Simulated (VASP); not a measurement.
All values below come from PBEsol GGA, VASP's PBE PAW potentials (set 64) (plane waves; VASP).

The input files of a VASP run:

File POSCAR:
```
NbC
1.0
  0.0000000000   2.2236091534   2.2236091534
  2.2236091534   0.0000000000   2.2236091534
  2.2236091534   2.2236091534   0.0000000000
Nb C
1 1
Cartesian
  2.2236091534   2.2236091534   0.0000000000
  2.2236091534   2.2236091534   2.2236091534
```

### KPOINTS
```
Automatic mesh
0
Gamma
13 13 13
0 0 0
```

### INCAR
```
SYSTEM  =  NbC
PREC  =  Accurate; ENCUT  =  520; LREAL  =  .FALSE.
LASPH  =  .TRUE.
EDIFF  =  1E-6; NELM  =  100; ALGO  =  Normal
LMAXMIX  =  4
ISMEAR  =  1; SIGMA  =  0.1
GGA  =  PS
IBRION  =  2; NSW  =  60; ISIF  =  3
EDIFFG  =  -0.01
LWAVE  =  .FALSE.; LCHARG  =  .FALSE.
```

POTCAR, in this order: Nb_sv C (PBE.64 set). Program: vasp_std.

Task: Estimate the energy per atom (σ→0), band gap (on the k-mesh).

Result: 
The energy per atom (σ→0) is -10.930 eV/atom. The band gap (on the k-mesh) is none (metal, semimetal or under 0.01 eV).

OSZICAR:
```
...
DAV:   7    -0.218709345527E+02    0.11444E+00   -0.65479E-01  2728   0.865E+00    0.240E+00
DAV:   8    -0.218606758600E+02    0.10259E-01   -0.11231E-01  2608   0.363E+00    0.495E-01
DAV:   9    -0.218594690210E+02    0.12068E-02   -0.16212E-02  2940   0.107E+00    0.293E-01
DAV:  10    -0.218597138294E+02   -0.24481E-03   -0.10403E-03  2844   0.422E-01    0.799E-02
DAV:  11    -0.218596652502E+02    0.48579E-04   -0.30945E-04  2632   0.130E-01    0.257E-02
DAV:  12    -0.218596649905E+02    0.25974E-06   -0.22457E-05  3072   0.651E-02    0.645E-03
DAV:  13    -0.218596648211E+02    0.16940E-06   -0.33918E-07  1516   0.599E-03
   1 F= -.21859665E+02 E0= -.21859855E+02  d E =-.218597E+02
```

The structure was generated: NbC was put into the rock salt type (Fm-3m), which need not be its known phase. It was relaxed first, which changed the volume by -37 %. The start is the result of an earlier pass. The electron count is odd and the run is not spin-polarised, which forces a metal.
